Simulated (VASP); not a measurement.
Level of theory: PBEsol GGA, VASP's PBE PAW potentials (set 64) (plane waves; VASP).

A VASP calculation is set up with these files.

KPOINTS:
```
Regular mesh
0
Gamma
  13 13 8
```

### INCAR
```
SIGMA  =  0.1   ! width (eV)
EDIFF  =  1E-6   ! SCF stop (eV)
GGA  =  PS
IBRION  =  2   ! conjugate gradients
ALGO  =  Normal   ! blocked Davidson
LREAL  =  .False.
LASPH  =  .True.   ! aspherical one-centre terms
ENCUT  =  500   ! plane-wave cut-off (eV)
PREC  =  Accurate
ISIF  =  3   ! ions, shape and volume
LCHARG  =  .False.
SYSTEM  =  Sc
NELM  =  100   ! most electronic steps
LMAXMIX  =  4   ! l cut-off of mixed one-centre charges
EDIFFG  =  -0.02   ! ionic stop
PSTRESS  =  50
ISMEAR  =  1   ! Methfessel-Paxton
NSW  =  40   ! most ionic steps
LWAVE  =  .False.
```

**POSCAR**
```
Sc
1
    1.6006565500    -2.7724183772     0.0000000000
    1.6006565500     2.7724183772    -0.0000000000
    0.0000000000     0.0000000000     4.9297098059
Sc
2
Direct
  0.3333330000   0.6666670000   0.2500000000
  0.6666670000   0.3333330000   0.7500000000
```

POTCAR, in this order: Sc_sv (PBE.64 set). Program: vasp_std.

What does the run give for the energy per atom (σ→0), pressure, band gap (on the k-mesh)?

```yaml
energy per atom (σ→0): -6.578 eV/atom
band gap (on the k-mesh): none (metal, semimetal or under 0.01 eV)
pressure: 4.96 GPa
```

### OSZICAR
```
...
DAV:   7    -0.131686474981E+02    0.16583E+00   -0.67943E-01  4053   0.103E+01    0.764E-01
DAV:   8    -0.131574471851E+02    0.11200E-01   -0.21048E-02  4344   0.217E+00    0.211E-01
DAV:   9    -0.131566125334E+02    0.83465E-03   -0.43889E-03  4242   0.844E-01    0.160E-02
DAV:  10    -0.131566235051E+02   -0.10972E-04   -0.66773E-05  5319   0.130E-01    0.660E-03
DAV:  11    -0.131566208767E+02    0.26284E-05   -0.20256E-06  3061   0.235E-02    0.147E-03
DAV:  12    -0.131566219420E+02   -0.10653E-05   -0.29682E-07  2142   0.120E-02    0.867E-04
DAV:  13    -0.131566218058E+02    0.13620E-06   -0.10500E-07  1974   0.706E-03
   1 F= -.11791197E+02 E0= -.11791043E+02  d E =-.117912E+02
```

The last line's F and E0 are enthalpies of the two-atom cell: with PSTRESS set, they include the pressure–volume term, which the energy per atom above leaves out.

The crystal is elemental Sc in the hcp structure. It was relaxed first under an external pressure of 5 GPa.
